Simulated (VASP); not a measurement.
A 71-atom supercell of ZnO (wurtzite) holds Zn vacancy in charge state +0. It is relaxed twice, once without spin polarisation (0 μB, so no antiparallel local moments can form) and once with spin polarisation and the total moment held at 2 μB. These are PBE GGA, VASP's PBE PAW potentials (set 64) (plane waves; VASP 6.6.1) values and carry that method's errors. Settings: PREC = Normal, LREAL = Auto, ISYM = 0, EDIFF = 1E-5, 400 eV cut-off, 1×1×1 Γ-centred mesh, Gaussian smearing of 0.050 eV, potentials Zn O.

The supercell is sampled at Γ alone, which is coarse: total energies, pressure and levels can be off, energies of defects by several tenths of an eV.

**Question.** Which of these two states lies lower, and by how much, in energies extrapolated to zero smearing?

**Answer.** The state with 2 μB lies lower, by 0.07 eV.

The cell is a supercell with a defect, built from ZnO (wurtzite).
